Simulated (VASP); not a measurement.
VASP runs on MgI2 (atoms displaced from the space group 164 structure) share one base input (PBE GGA, plane waves, VASP's PBE PAW potentials (set 64)) and change the settings named in each case.

**KPOINTS**
```
Automatic mesh
0
gamma
 6 6 3
```

**INCAR**
```
# general
SYSTEM  = MgI2
PREC    = Accurate
ENCUT   = 400   # plane-wave cut-off (eV)
LREAL   = .FALSE.
LASPH   = .TRUE.

# electronic loop
EDIFF   = 1E-6   # SCF stop (eV)
NELM    = 100   # most electronic steps
ALGO    = Normal
LMAXMIX = 4

# smearing
ISMEAR  = 0
SIGMA   = 0.05   # width (eV)

# functional
GGA     = PE   # PBE

# ions
ISIF    = 2   # forces and stress, cell fixed

# output
LWAVE   = .FALSE.
LCHARG  = .FALSE.
```

File POSCAR:
```
MgI2
1
    2.0818040000    -3.6589560000     0.0000000000
    2.0818040000     3.6589560000     0.0000000000
    0.0000000000     0.0000000000     6.9311230000
Mg I
1 2
Direct
  0.0000000000   0.0000000000   0.0000000000
  0.3333330000   0.6666670000   0.2420000000
  0.6783050000   0.3449710000   0.7580000000
```

POTCAR, in this order: Mg I (PBE.64 set). Program: vasp_std.

```json
[
 {"change": "base run", "E(σ→0) (eV/atom)": "-2.5690", "pressure (GPa)": "0.34", "largest force (eV/Å)": "0.115", "irreducible k-points": "56"},
 {"change": "KPOINTS 2×2×1 Monkhorst-Pack mesh", "E(σ→0) (eV/atom)": "-2.6629", "pressure (GPa)": "-0.59", "largest force (eV/Å)": "0.111", "irreducible k-points": "2"},
 {"change": "KPOINTS 3×3×2 Monkhorst-Pack mesh", "E(σ→0) (eV/atom)": "-2.5285", "pressure (GPa)": "0.86", "largest force (eV/Å)": "0.134", "irreducible k-points": "9"},
 {"change": "KPOINTS 4×4×2 Monkhorst-Pack mesh", "E(σ→0) (eV/atom)": "-2.5713", "pressure (GPa)": "0.31", "largest force (eV/Å)": "0.113", "irreducible k-points": "16"},
 {"change": "KPOINTS 7×7×4 Monkhorst-Pack mesh", "E(σ→0) (eV/atom)": "-2.5694", "pressure (GPa)": "0.33", "largest force (eV/Å)": "0.114", "irreducible k-points": "98"}
]
```
 Unless said otherwise, spin-orbit coupling is left out, though it shifts the bands of the heavy elements here.

Left out are runs that ran out of time, are held back, or changed the cell or the kind of run, fixed moments of cells without a moment, rows past the twelfth, gaps on odd meshes, pressures of charged cells and columns that move by less than the noise.

The compound is MgI2 in the 1T layered structure. The cell was not relaxed at this level, it is distorted from the ideal structure.
